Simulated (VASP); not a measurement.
Here is a VASP 6.6.1 calculation.

The input INCAR:

```
SYSTEM = LuTeBr
PREC = Accurate
ENCUT = 520
EDIFF = 1E-6
ISMEAR = 0
SIGMA = 0.02
LREAL = .False.
LASPH = .True.
NELM = 80
ALGO = Fast
ISIF = 2
LWAVE = .False.
LCHARG = .True.
LDIPOL = .True.
IDIPOL = 3
DIPOL = 0.5 0.5 0.500
GGA = PE
IVDW = 12
LELF = .True.
LVHAR = .True.
LVACPOTAV = .True.
NBANDS = 26
```

File KPOINTS:

```
Automatic mesh
0
Gamma
  9 9 1
  0 0 0
```

POSCAR

```
LuTeBr
1.0
    4.1314151582      0.0000000000      0.0000000000
   -2.0657075791      3.5779104806      0.0000000000
    0.0000000000      0.0000000000     32.0000000000
Lu Te Br
1 1 1
Direct
    0.0000000000      0.0000000000      0.5008373319
    0.3333333333      0.6666666667      0.5527259146
    0.6666666667      0.3333333333      0.4464367535
```

Potentials or basis: VASP PAW PBE potentials, release 64 (Lu, Te, Br).

Run with:

```bash
$ cat potpaw_PBE.64/Lu/POTCAR potpaw_PBE.64/Te/POTCAR potpaw_PBE.64/Br/POTCAR > POTCAR
$ mpirun -np 1 vasp_std > vasp.out
```

Q: Estimate the band gap on the k mesh.

A: 1.74 eV, indirect (least direct gap 2.28 eV).

Q: Estimate the largest force.

A: 0.033 eV/Å.

Q: What does it give for the ionisation potential of the upper face?

A: 5.82 eV.

Q: Estimate the dispersion energy per atom.

A: -0.228 eV.

Forces on the atoms (eV/Å):
```
Lu   0.000  0.000 -0.033
Te   0.000  0.000  0.013
Br   0.000  0.000  0.020
```

Caveat: spin-orbit coupling is left out, which moves the levels of the heavy elements.

The PBE+D3(BJ) single point behind this (3 atoms in its input) needed 5.1 min of wall time on one MPI rank of Intel Xeon 6975P-C (Granite Rapids). The host was shared with other jobs.
